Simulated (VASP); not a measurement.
Method: PBEsol GGA, VASP's PBE PAW potentials (set 64) (plane waves; VASP 6.6.1).

VASP ran on this input.

### POSCAR
```
WO3
1
    3.8062000000     0.0000000000     0.0000000000
    0.0000000000     3.8062000000     0.0000000000
    0.0000000000     0.0000000000     3.8062000000
W O
1 3
Direct
  0.0000000000   0.0000000000   0.0000000000
  0.0000000000   0.0000000000   0.5000000000
  0.5000000000   0.0000000000   0.0000000000
  0.0000000000   0.5000000000   0.0000000000
```

File KPOINTS:
```
Automatic mesh
0
G
  5 5 5
0 0 0
```

**INCAR**
```
SYSTEM  =  WO3
PREC  =  Accurate; ENCUT  =  520; LREAL  =  .False.
LASPH  =  .True.
EDIFF  =  1E-6; NELM  =  100; ALGO  =  Normal
LMAXMIX  =  6
ISMEAR  =  0; SIGMA  =  0.05
GGA  =  PS
IBRION  =  2; NSW  =  60; ISIF  =  3
EDIFFG  =  -0.02
LWAVE  =  .False.; LCHARG  =  .False.
```

POTCAR, in this order: W_sv O (PBE.64 set). Program: vasp_std.

Predict the energy per atom (σ→0), volume per atom.

| Property | Result |
|---|---|
| energy per atom (σ→0) | -9491 meV/atom |
| volume per atom | 13.81 Å³/atom |

File OSZICAR:
```
...
DAV:   1    -0.379656317069E+02   -0.26942E-02   -0.63329E-02   408   0.289E+00    0.715E-01
DAV:   2    -0.379638227038E+02    0.18090E-02   -0.39250E-03   400   0.594E-01    0.236E-01
DAV:   3    -0.379634178712E+02    0.40483E-03   -0.15251E-03   400   0.327E-01    0.563E-02
DAV:   4    -0.379634175262E+02    0.34502E-06   -0.68462E-05   428   0.784E-02    0.450E-02
DAV:   5    -0.379634194642E+02   -0.19381E-05   -0.79411E-06   432   0.259E-02    0.122E-02
DAV:   6    -0.379634174700E+02    0.19942E-05   -0.80349E-06   400   0.199E-02    0.230E-03
DAV:   7    -0.379634173154E+02    0.15467E-06   -0.43431E-07   200   0.468E-03
   3 F= -.37963417E+02 E0= -.37963417E+02  d E =-.110170E-03
```

The structure comes from a computed database's WO3 entry (Pm-3m); how it stands against other phases isn't given here. This run relaxes it. Symmetry was kept, so distortions that lower it aren't found.
